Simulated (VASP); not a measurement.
# Mg3MoS2 (an interface model) in VASP: further runs

Runs on Mg3MoS2 (an interface model). Level: PBEsol. Tasks: single point, relaxation of the atoms.

Everything below comes from runs of VASP 6.6.1. Logs are shortened: lines on timing, memory, paths and dates and some standing lists are left out, and cuts for length are marked.

## Step 1: The crystal as given

The cell holds a interface, 6 atoms: a = 3.141 Å, b = 3.141 Å, c = 25.473 Å, α = 90.00°, β = 90.00°, γ = 120.00°.

The cell was built by a generator and needn't be a form met in nature.

## Step 2: Single point, PBEsol

Contents of INCAR:

```
SYSTEM = Mg3MoS2
ALGO     = Fast           ! electronic algorithm
DIPOL    = 0.5 0.5 0.506
EDIFF    = 1E-7           ! SCF threshold, eV
ENCUT    = 520            ! plane-wave cutoff, eV
GGA      = PS             ! functional
IDIPOL   = 3            
ISIF     = 2              ! what is computed and relaxed
ISMEAR   = 1              ! smearing method
LASPH    = .True.         ! aspherical terms in the spheres
LCHARG   = .False.        ! write CHGCAR
LDIPOL   = .True.       
LREAL    = .False.        ! projectors in reciprocal space
LWAVE    = .False.        ! write WAVECAR
NBANDS   = 25             ! bands
NELM     = 100            ! most SCF steps
PREC     = Accurate       ! precision mode
SIGMA    = 0.1            ! smearing width, eV
```

Contents of KPOINTS:

```
k-points
0
Gamma
  8 8 1
  0 0 0
```

Contents of POSCAR:

```
Mg3MoS2
1.0
    3.1405518056      0.0000000000      0.0000000000
   -1.5702759028      2.7197976456      0.0000000000
    0.0000000000      0.0000000000     25.4727677506
Mg S Mo
3 2 1
Direct
    0.6666666667      0.3333333333      0.2748032750
    0.3333333333      0.6666666667      0.3753586127
    0.6666666667      0.3333333333      0.4744050959
    0.6666666667      0.3333333333      0.5759141741
    0.6666666667      0.3333333333      0.6993199155
    0.0000000000      1.0000000000      0.6381212022
```

Potentials or basis: VASP PAW PBE potentials, release 64 (Mg, S, Mo_sv).

On the command line:

```sh
$ cat potpaw_PBE.64/Mg/POTCAR potpaw_PBE.64/S/POTCAR potpaw_PBE.64/Mo_sv/POTCAR > POTCAR
$ mpirun -np 1 vasp_std > vasp.out
```

OUTCAR:

```text
SYSTEM = Mg3MoS2
   EDIFF = 1E-7
   ENCUT = 520
   GGA = PS
   ISIF = 2
   ISMEAR = 1
   LASPH = .True.
   LREAL = .False.
   NELM = 100
   PREC = Accurate

 ion  position               nearest neighbor table
   1  0.667  0.333  0.275-   2 3.14   2 3.14   2 3.14
   2  0.333  0.667  0.375-   3 3.11   3 3.11   3 3.11   1 3.14   1 3.14   1 3.14
   3  0.667  0.333  0.474-   4 2.59   2 3.11   2 3.11   2 3.11
   4  0.667  0.333  0.576-   6 2.41   6 2.41   6 2.41   3 2.59
   5  0.667  0.333  0.699-   6 2.39   6 2.39   6 2.39
   6  0.000  0.000  0.638-   5 2.39   5 2.39   5 2.39   4 2.41   4 2.41   4 2.41

  LATTYP: Found a hexagonal cell.
 ALAT       =     3.1405518056
 C/A-ratio  =     8.1109210506

  Lattice vectors:

 A1 = (   3.1405518056,   0.0000000000,   0.0000000000)
 A2 = (  -1.5702759028,   2.7197976456,   0.0000000000)
 A3 = (   0.0000000000,   0.0000000000,  25.4727677506)

Analysis of symmetry for initial positions (statically):
=====================================================================
 Subroutine PRICEL returns:
 Original cell was already a primitive cell.

 Routine SETGRP: Setting up the symmetry group for a
 hexagonal supercell.

 Subroutine GETGRP returns: Found  6 space group operations
 (whereof  6 operations were pure point group operations)
 out of a pool of 24 trial point group operations.

The static configuration has the point symmetry C_3v.

Analysis of symmetry for dynamics (positions and initial velocities):
=====================================================================
 Subroutine PRICEL returns:
 Original cell was already a primitive cell.

 Routine SETGRP: Setting up the symmetry group for a
 hexagonal supercell.

 Subroutine GETGRP returns: Found  6 space group operations
 (whereof  6 operations were pure point group operations)
 out of a pool of 24 trial point group operations.

The dynamic configuration has the point symmetry C_3v.

 Subroutine INISYM returns: Found  6 space group operations
 (whereof  6 operations are pure point group operations),
 and found     1 'primitive' translations

----------------------------------------------------------------------------------------

                                     Primitive cell

  volume of cell :     217.5799

  direct lattice vectors                    reciprocal lattice vectors
     3.140551806  0.000000000  0.000000000     0.318415381  0.183837206  0.000000000
    -1.570275903  2.719797646  0.000000000     0.000000000  0.367674412  0.000000000
     0.000000000  0.000000000 25.472767751     0.000000000  0.000000000  0.039257611

  length of vectors
     3.140551806  3.140551806 25.472767751     0.367674412  0.367674412  0.039257611

  position of ions in fractional coordinates (direct lattice)
     0.666666667  0.333333333  0.274803275
     0.333333333  0.666666667  0.375358613
     0.666666667  0.333333333  0.474405096
     0.666666667  0.333333333  0.575914174
     0.666666667  0.333333333  0.699319915
     0.000000000  0.000000000  0.638121202

  ion indices of the primitive-cell ions
   primitive index   ion index
                 1           1
                 2           2
                 3           3
                 4           4
                 5           5
                 6           6

----------------------------------------------------------------------------------------

 KPOINTS: k-points

Automatic generation of k-mesh.
 Grid dimensions read from file:
 generate k-points for:    8    8    1

 Generating k-lattice:

  Cartesian coordinates                     Fractional coordinates (reciprocal lattice)
     0.039801923  0.022979651  0.000000000     0.125000000  0.000000000  0.000000000
     0.000000000  0.045959301  0.000000000     0.000000000  0.125000000  0.000000000
     0.000000000  0.000000000  0.039257611     0.000000000  0.000000000  1.000000000

  Length of vectors
     0.045959301  0.045959301  0.039257611

  Shift w.r.t. Gamma in fractional coordinates (k-lattice)
     0.000000000  0.000000000  0.000000000

 Subroutine IBZKPT returns following result:
 ===========================================

 Found     10 irreducible k-points:

 Following reciprocal coordinates:
            Coordinates               Weight
  0.000000  0.000000  0.000000      1.000000
  0.125000  0.000000  0.000000      6.000000
  0.250000  0.000000  0.000000      6.000000
  0.375000  0.000000  0.000000      6.000000
  0.500000  0.000000  0.000000      3.000000
  0.125000  0.125000  0.000000      6.000000
  0.250000  0.125000  0.000000     12.000000
  0.375000  0.125000  0.000000     12.000000
  0.250000  0.250000  0.000000      6.000000
  0.375000  0.250000  0.000000      6.000000
   k-points           NKPTS =     10   k-points in BZ     NKDIM =     10   number of bands    NBANDS=     25
   number of dos      NEDOS =    301   number of ions     NIONS =      6
   total plane-waves  NPLWV = 110592
   dimension x,y,z NGX =    24 NGY =   24 NGZ =  192
   dimension x,y,z NGXF=    48 NGYF=   48 NGZF=  384
   ions per type =               3   2   1
   NGX,Y,Z   is equivalent  to a cutoff of  12.70, 12.70, 12.53 a.u.
   NGXF,Y,Z  is equivalent  to a cutoff of  25.41, 25.41, 25.06 a.u.
 SYSTEM =  Mg3MoS2
   PREC   = accura    normal or accurate (medium, high low for compatibility)
   ISTART =      0    job   : 0-new  1-cont  2-samecut
   ICHARG =      2    charge: 1-file 2-atom 10-const
   ISPIN  =      1    spin polarized calculation?
   LNONCOLLINEAR =      F non collinear calculations
   LSORBIT =      F    spin-orbit coupling
   LASPH  =      T    aspherical Exc in radial PAW
   ENCUT  =  520.0 eV  38.22 Ry    6.18 a.u.   5.84  5.84 47.36*2*pi/ulx,y,z
   NELM   =    100;   NELMIN=  2; NELMDL= -5     # of ELM steps
   EDIFF  = 0.1E-06   stopping-criterion for ELM
   LREAL  =      F    real-space projection
   EDIFFG = 0.1E-05   stopping-criterion for IOM
   NSW    =      0    number of steps for IOM
   IBRION =     -1    ionic relax: 0-MD 1-quasi-New 2-CG
   NFREE  =      0    steps in history (QN), initial steepest desc. (CG)
   ISIF   =      2    stress and relaxation
   ISYM   =      2    0-nonsym 1-usesym 2-fastsym
   POTIM  = 0.5000    time-step for ionic-motion
   TEBEG  =    0.0;   TEEND  =   0.0 temperature during run
   PSTRESS=    0.0 pullay stress
   NELECT =      32.0000    total number of electrons
   NUPDOWN=      -1.0000    fix difference up-down
   EMIN   =  10.00;   EMAX   =-10.00  energy-range for DOS
   EFERMI =   0.00;   METHOD = LEGACY
   ISMEAR =     1;   SIGMA  =   0.10  broadening in eV -4-tet -1-fermi 0-gaus
   EFERMI_NEDOS =   21; number of points for ismear=-14 and -15
   IALGO  =     68    algorithm
   IMIX   =      4    mixing-type and parameters
     AMIX     =   0.40;   BMIX     =  1.00
     AMIX_MAG =   1.60;   BMIX_MAG =  1.00
  volume/ion in A,a.u.               =      36.26       244.72
  Fermi-wavevector in a.u.,A,eV,Ry     =   0.864142  1.632992 10.160040  0.746742
  Thomas-Fermi vector in A             =   1.982196
   LORBIT       =      0    0 simple, 1 ext, 2 COOP (PROOUT), +10 PAW based schemes
   GGA     = PS    functional components
   LHFCALC =     F    Hartree Fock is set to
   AEXX    =    0.0000 exact exchange contribution
   IVDW    =     0    specifies the selected vdW correction
   LEPSILON=     F    determine dielectric tensor
   LRPA    =     F    only Hartree local field effects (RPA)
 non-spin polarized calculation
 RMM-DIIS sequential band-by-band and
 Methfessel and Paxton  Order N= 1 SIGMA  =   0.10
  energy-cutoff  :      520.00
  volume of cell :      217.58
 maximum number of plane-waves:      5908
 NGX is ok and might be reduce to    24
   NGX = 11   NGY = 11   NGZ = 95

 dipolmoment           0.000000      0.000000     -0.024194 electrons x Angstroem

 number of electron      32.0000002 magnetization

 dipolmoment           0.000000      0.000000      0.041506 electrons x Angstroem

 Free energy of the ion-electron system (eV)
  ---------------------------------------------------
  ext. energy  EPLUGINS =         0.00000000
  ---------------------------------------------------
  free energy    TOTEN  =       -28.17324602 eV

  energy without entropy =      -28.16685602  energy(sigma->0) =      -28.17111602

 E-fermi :   1.1676     XC(G=0):  -5.7761

 val. band max:        1.1600963005   @ k =   0.3750   0.2500   0.0000
 cond. band min:       1.1969554953   @ k =   0.2500   0.2500   0.0000
 fundamental gap:      0.0368591947
 Fermi energy:         1.1675576739

 k-point     1 :       0.0000    0.0000    0.0000
  band No.  band energies     occupation
      1     -61.1033      2.00000
      2     -35.3211      2.00000
      3     -35.0527      2.00000
      4     -35.0527      2.00000
      5     -14.8439      2.00000
      6     -13.5110      2.00000
[... 17 lines left out ...]
     24       5.2487      0.00000
     25       5.9533      0.00000

 k-point     2 :       0.1250    0.0000    0.0000
  band No.  band energies     occupation
      1     -61.0967      2.00000
      2     -35.3082      2.00000
      3     -35.1177      2.00000
      4     -35.0674      2.00000
      5     -14.6068      2.00000
      6     -13.3987      2.00000
[... 17 lines left out ...]
     24       5.6197      0.00000
     25       6.9091      0.00000

 k-point     3 :       0.2500    0.0000    0.0000
  band No.  band energies     occupation
      1     -61.0807      2.00000
      2     -35.2770      2.00000
      3     -35.2721      2.00000
      4     -35.1028      2.00000
      5     -13.9817      2.00000
      6     -13.0986      2.00000
[... 160 lines left out ...]
 k-point     9 :       0.2500    0.2500    0.0000
  band No.  band energies     occupation
      1     -61.0579      2.00000
      2     -35.4051      2.00000
      3     -35.2351      2.00000
      4     -35.2327      2.00000
      5     -12.9476      2.00000
      6     -12.5133      2.00000
[... 17 lines left out ...]
     24       4.3540      0.00000
     25       5.2028      0.00000

 k-point    10 :       0.3750    0.2500    0.0000
  band No.  band energies     occupation
      1     -61.0531      2.00000
      2     -35.4101      2.00000
      3     -35.2848      2.00000
      4     -35.2235      2.00000
      5     -12.7236      2.00000
      6     -12.3307      2.00000
[... 17 lines left out ...]
     24       4.3830      0.00000
     25       4.8509      0.00000

------------------------ aborting loop because EDIFF is reached ----------------------------------------

 vacuum level on the upper side and lower side of the slab       (xc-potential included)         0.258        -0.631

  FORCE on cell =-STRESS in cart. coord.  units (eV):
  Direction    XX          YY          ZZ          XY          YZ          ZX
  --------------------------------------------------------------------------------------
  -------------------------------------------------------------------------------------
  Total        0.5901595      0.5901595     -0.0875977      0.0000000      0.0000000      0.0000000
  in kB        4.3457152      4.3457152     -0.6450371      0.0000000      0.0000000      0.0000000
  external PRESSURE =       2.6821311 kB  Pullay stress =       0.0000000 kB

 VOLUME and BASIS-vectors are now :
 -----------------------------------------------------------------------------
  energy-cutoff  :      520.00
  volume of cell :      217.58
      direct lattice vectors                 reciprocal lattice vectors
     3.140551806  0.000000000  0.000000000     0.318415381  0.183837206  0.000000000
    -1.570275903  2.719797646  0.000000000     0.000000000  0.367674412  0.000000000
     0.000000000  0.000000000 25.472767751     0.000000000  0.000000000  0.039257611

 POSITION                                       TOTAL-FORCE (eV/Angst)
 -----------------------------------------------------------------------------------
      1.57028      0.90660      7.00000        -0.000000      0.000000      0.043518
     -0.00000      1.81320      9.56142        -0.000000      0.000000     -0.013386
      1.57028      0.90660     12.08441        -0.000000      0.000000     -0.079944
      1.57028      0.90660     14.67013        -0.000000     -0.000000      0.053128
      1.57028      0.90660     17.81361        -0.000000      0.000000      0.003845
      0.00000      0.00000     16.25471         0.000000     -0.000000     -0.007162
 -----------------------------------------------------------------------------------
    total drift:                               -0.000000     -0.000000      0.000093

  FREE ENERGIE OF THE ION-ELECTRON SYSTEM (eV)
  ---------------------------------------------------
  free  energy   TOTEN  =       -28.1732460237 eV

  energy  without entropy=      -28.1668560189  energy(sigma->0) =      -28.17111602

 vacuum level on the upper side and lower side of the slab         5.424         4.509
```

It took 1.8 min on 1 thread of AMD EPYC 9R45 (Zen 5), shared host; peak memory 0.32 GiB.

What came out:

| Property | Result |
| --- | --- |
| Free energy | -28.1732 eV |
| Largest force | 0.080 eV/Å |
| Band gap on the k mesh | none (metal or under the smearing width) |

Forces on the atoms (eV/Å):
```
Mg   0.000  0.000  0.044
Mg   0.000  0.000 -0.013
Mg   0.000  0.000 -0.080
S    0.000  0.000  0.053
S    0.000  0.000  0.004
Mo   0.000  0.000 -0.007
```

Levels at points of the mesh, in eV from the Fermi level:
| k point | band 12 | band 13 | band 14 | band 15 | band 16 | band 17 | band 18 | band 19 | band 20 | band 21 |
| --- | --- | --- | --- | --- | --- | --- | --- | --- | --- | --- |
| (0.00, 0.00, 0.00) | -4.20 | -3.08 | -3.08 | -2.59 | -1.85 | 0.14 | 1.06 | 1.06 | 1.48 | 1.48 |
| (0.50, 0.00, 0.00) | -2.61 | -2.45 | -1.79 | -1.63 | -0.82 | 0.06 | 0.80 | 1.01 | 1.49 | 2.16 |

Caveat: the PAW data sets were made with another functional, which shifts forces and pressure a little.

(Continued in part 2 of 2.)
